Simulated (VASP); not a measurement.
Method: PBE GGA, VASP's PBE PAW potentials (set 64) (plane waves; VASP).

Input for VASP

### INCAR
```
ALGO = Normal
DIPOL = 0.5 0.5 0.5
EDIFF = 1E-5
EDIFFG = -0.03
ENCUT = 450
GGA = PE
IBRION = 2
IDIPOL = 3
ISIF = 2
ISMEAR = 1
LASPH = .TRUE.
LCHARG = .FALSE.
LDIPOL = .TRUE.
LMAXMIX = 6
LREAL = Auto
LWAVE = .TRUE.
NELM = 100
NELMIN = 4
NSW = 120
PREC = Normal
SIGMA = 0.1
SYSTEM = IrO2(110) slab
```

### POSCAR
```
IrO2(110) slab
1.0
  3.1867902442   0.0000000000   0.0000000000
  0.0000000000   6.4246244315   0.0000000000
  0.0000000000   0.0000000000  24.7799222320
O Ir
12 6
Cartesian
  0.0000000000   3.2123122157   7.9661316326
  0.0000000000   0.0000000000  11.1576620064
  1.5933951221   5.2048272653   9.0810859433
  1.5933951221   1.2197971662   9.0810859433
  0.0000000000   3.2123122157  10.3987605283
  3.1867902442   3.2123122157  14.3811617037
  1.5933951221   1.9802167495  12.3899611160
  1.5933951221   4.4444076820  12.3899611160
  0.0000000000   0.0000000000  13.6222602256
  1.5933951221   5.2048272653  15.6988362887
  1.5933951221   1.2197971662  15.6988362887
  0.0000000000   3.2123122157  16.8137905994
  0.0000000000   0.0000000000   9.2076230972
  1.5933951221   3.2123122157   9.1402734715
  0.0000000000   3.2123122157  12.3899611160
  1.5933951221   0.0000000000  12.3899611160
  0.0000000000   0.0000000000  15.5722991348
  1.5933951221   3.2123122157  15.6396487605
```

### KPOINTS
```
Automatic
0
G
  9 5 1
```

POTCAR, in this order: O Ir (PBE.64 set). Program: vasp_std.

The resulting files:

File OSZICAR:
```
       N       E                     dE             d eps       ncg     rms          rms(c)
DAV:   1     0.135083765606E+04    0.13508E+04   -0.52308E+04  2266   0.130E+03
DAV:   2     0.108021161476E+03   -0.12428E+04   -0.11559E+04  2440   0.414E+02
DAV:   3    -0.134122265246E+03   -0.24214E+03   -0.23435E+03  3108   0.174E+02
DAV:   4    -0.148268076806E+03   -0.14146E+02   -0.13644E+02  2988   0.437E+01
DAV:   5    -0.148743950906E+03   -0.47587E+00   -0.47105E+00  2924   0.764E+00    0.793E+01
DAV:   6    -0.128958027152E+03    0.19786E+02   -0.18227E+02  3380   0.664E+01    0.502E+01
DAV:   7    -0.137484155116E+03   -0.85261E+01   -0.11792E+02  4012   0.644E+01    0.510E+01
DAV:   8    -0.127625110472E+03    0.98590E+01   -0.38258E+01  3788   0.427E+01    0.211E+01
DAV:   9    -0.125698254964E+03    0.19269E+01   -0.38851E+01  3729   0.352E+01    0.184E+01
DAV:  10    -0.123376798704E+03    0.23215E+01   -0.61975E+00  3380   0.168E+01    0.716E+00
DAV:  11    -0.123319522818E+03    0.57276E-01   -0.24602E+00  3499   0.814E+00    0.698E+00
DAV:  12    -0.123202169121E+03    0.11735E+00   -0.43039E-01  3369   0.440E+00    0.458E+00
DAV:  13    -0.123215481364E+03   -0.13312E-01   -0.24233E-01  3502   0.285E+00    0.430E+00
DAV:  14    -0.123180775506E+03    0.34706E-01   -0.12615E-01  3020   0.191E+00    0.203E+00
DAV:  15    -0.123168404310E+03    0.12371E-01   -0.21253E-01  3982   0.217E+00    0.181E+00
DAV:  16    -0.123158474663E+03    0.99296E-02   -0.13717E-02  3076   0.585E-01    0.129E+00
DAV:  17    -0.123152466675E+03    0.60080E-02   -0.87708E-03  3345   0.426E-01    0.779E-01
DAV:  18    -0.123150998766E+03    0.14679E-02   -0.79850E-03  3492   0.427E-01    0.200E-01
DAV:  19    -0.123151823882E+03   -0.82512E-03   -0.12284E-03  2897   0.169E-01    0.196E-01
DAV:  20    -0.123151943708E+03   -0.11983E-03   -0.24174E-04  3068   0.782E-02    0.113E-01
DAV:  21    -0.123152267141E+03   -0.32343E-03   -0.22843E-04  2748   0.684E-02    0.378E-02
DAV:  22    -0.123152390762E+03   -0.12362E-03   -0.42095E-05  2164   0.305E-02    0.244E-02
DAV:  23    -0.123152506300E+03   -0.11554E-03   -0.17546E-05  1884   0.161E-02    0.794E-03
DAV:  24    -0.123152596969E+03   -0.90669E-04   -0.11160E-05  1716   0.121E-02    0.912E-03
DAV:  25    -0.123152658382E+03   -0.61413E-04   -0.66293E-06  1588   0.906E-03    0.990E-03
DAV:  26    -0.123152690230E+03   -0.31848E-04   -0.27563E-06  1468   0.692E-03    0.532E-03
DAV:  27    -0.123152722542E+03   -0.32313E-04   -0.43446E-06  1532   0.553E-03    0.374E-03
DAV:  28    -0.123152742949E+03   -0.20407E-04   -0.27134E-06  1484   0.469E-03    0.465E-03
DAV:  29    -0.123152745056E+03   -0.21064E-05   -0.71936E-07  1380   0.362E-03
   1 F= -.12315275E+03 E0= -.12314849E+03  d E =-.123153E+03
       N       E                     dE             d eps       ncg     rms          rms(c)
DAV:   1    -0.123152853674E+03   -0.11072E-03   -0.15300E-01  2280   0.147E+00    0.114E-01
DAV:   2    -0.123153476390E+03   -0.62272E-03   -0.47196E-03  3038   0.332E-01    0.284E-01
DAV:   3    -0.123153145551E+03    0.33084E-03   -0.56392E-04  3126   0.165E-01    0.142E-01
DAV:   4    -0.123153152020E+03   -0.64688E-05   -0.61341E-05  2497   0.505E-02
   2 F= -.12315315E+03 E0= -.12314901E+03  d E =-.406964E-03
       N       E                     dE             d eps       ncg     rms          rms(c)
DAV:   1    -0.123153173930E+03   -0.28379E-04   -0.59072E-03  2295   0.293E-01    0.144E-01
DAV:   2    -0.123153510541E+03   -0.33661E-03   -0.13823E-03  3724   0.250E-01    0.238E-01
DAV:   3    -0.123153146573E+03    0.36397E-03   -0.12442E-03  3900   0.239E-01    0.109E-01
DAV:   4    -0.123153190527E+03   -0.43954E-04   -0.22210E-04  3329   0.798E-02    0.105E-01
DAV:   5    -0.123153147810E+03    0.42717E-04   -0.12296E-04  2457   0.706E-02    0.524E-02
DAV:   6    -0.123153134759E+03    0.13051E-04   -0.34646E-05  1994   0.400E-02    0.197E-02
DAV:   7    -0.123153133807E+03    0.95220E-06   -0.20789E-05  1785   0.230E-02
   3 F= -.12315313E+03 E0= -.12314887E+03  d E =-.388751E-03
       N       E                     dE             d eps       ncg     rms          rms(c)
DAV:   1    -0.123153131327E+03    0.34320E-05   -0.14083E-01  2265   0.136E+00    0.104E-01
DAV:   2    -0.123153528619E+03   -0.39729E-03   -0.40039E-03  2920   0.249E-01    0.162E-01
DAV:   3    -0.123153403160E+03    0.12546E-03   -0.54967E-04  3224   0.130E-01    0.905E-02
DAV:   4    -0.123153394015E+03    0.91446E-05   -0.90292E-05  2876   0.592E-02
   4 F= -.12315339E+03 E0= -.12314921E+03  d E =-.260208E-03
```

### OUTCAR
```
------------------------ aborting loop because EDIFF is reached ----------------------------------------
  FORCE on cell =-STRESS in cart. coord.  units (eV):
  Direction    XX          YY          ZZ          XY          YZ          ZX
  --------------------------------------------------------------------------------------
  Total       -5.7857309     -4.8569769     -1.8193415      0.0000000      0.0000000      0.0000000
  in kB      -18.2712242    -15.3382376     -5.7454447      0.0000000      0.0000000      0.0000000
  external PRESSURE =     -13.1183022 kB  Pullay stress =       0.0000000 kB
  volume of cell :      507.34
      direct lattice vectors                 reciprocal lattice vectors
     3.186790244  0.000000000  0.000000000     0.313795363  0.000000000  0.000000000
     0.000000000  6.424624431  0.000000000     0.000000000  0.155651122  0.000000000
     0.000000000  0.000000000 24.779922232     0.000000000  0.000000000  0.040355252
 POSITION                                       TOTAL-FORCE (eV/Angst)
 -----------------------------------------------------------------------------------
      3.18679      3.21231      7.96000         0.000000     -0.000000     -0.002713
      3.18679      0.00000     11.15661         0.000000     -0.000000      0.013314
      1.59340      5.20467      9.08059         0.000000      0.000436     -0.007097
      1.59340      1.21996      9.08059         0.000000     -0.000436     -0.007097
      3.18679      3.21231     10.39754         0.000000     -0.000000     -0.022121
      3.18679      3.21231     14.38239         0.000000     -0.000000      0.022121
      1.59340      1.98131     12.38996        -0.000000     -0.014895     -0.000000
      1.59340      4.44332     12.38996         0.000000      0.014895     -0.000000
      3.18679      0.00000     13.62331         0.000000     -0.000000     -0.013314
      1.59340      5.20467     15.69934         0.000000      0.000436      0.007097
      1.59340      1.21996     15.69934         0.000000     -0.000436      0.007097
      3.18679      3.21231     16.81993         0.000000     -0.000000      0.002713
      3.18679      0.00000      9.20842         0.000000     -0.000000     -0.010106
      1.59340      3.21231      9.13640         0.000000     -0.000000     -0.013127
      3.18679      3.21231     12.38996         0.000000     -0.000000     -0.000000
      1.59340      0.00000     12.38996         0.000000     -0.000000     -0.000000
      3.18679      0.00000     15.57151         0.000000     -0.000000      0.010106
      1.59340      3.21231     15.64352         0.000000     -0.000000      0.013127
 -----------------------------------------------------------------------------------
    total drift:                                0.000000      0.000000      0.000000
  FREE ENERGIE OF THE ION-ELECTRON SYSTEM (eV)
  ---------------------------------------------------
  free  energy   TOTEN  =      -123.1533940151 eV

  energy  without entropy=     -123.1408423141  energy(sigma->0) =     -123.14921011

 reached required accuracy - stopping structural energy minimisation
```
(Selected blocks of OUTCAR.)

File CONTCAR:
```
IrO2(110) slab
   1.00000000000000
     3.1867902442000000    0.0000000000000000    0.0000000000000000
     0.0000000000000000    6.4246244314999998    0.0000000000000000
     0.0000000000000000    0.0000000000000000   24.7799222320000005
  O               Ir
    12     6
Direct
     1.0000000000000000    0.5000000000000000    0.3212276862889543
     1.0000000000000000    0.0000000000000000    0.4502278433271410
     0.5000000000000000    0.8101123935519918    0.3664493471039152
     0.5000000000000000    0.1898876064480081    0.3664493471039152
     1.0000000000000000    0.5000000000000000    0.4195952235254329
     1.0000000000000000    0.5000000000000000    0.5804047764745671
     0.5000000000000000    0.3083925773834364    0.5000000000000000
     0.5000000000000000    0.6916074226165636    0.5000000000000000
     1.0000000000000000    0.0000000000000000    0.5497721566728591
     0.5000000000000000    0.8101123935519918    0.6335506528960847
     0.5000000000000000    0.1898876064480081    0.6335506528960847
     1.0000000000000000    0.5000000000000000    0.6787723137110457
     1.0000000000000000    0.0000000000000000    0.3716079580866997
     0.5000000000000000    0.5000000000000000    0.3687018708584821
     1.0000000000000000    0.5000000000000000    0.5000000000000000
     0.5000000000000000    0.0000000000000000    0.5000000000000000
     1.0000000000000000    0.0000000000000000    0.6283920419133002
     0.5000000000000000    0.5000000000000000    0.6312981291415179
```

At this cut-off the stress carries a Pulay error, which pulls relaxed volumes low.

The cell is a thin slab with vacuum, built from IrO2 (rutile): (110) face.
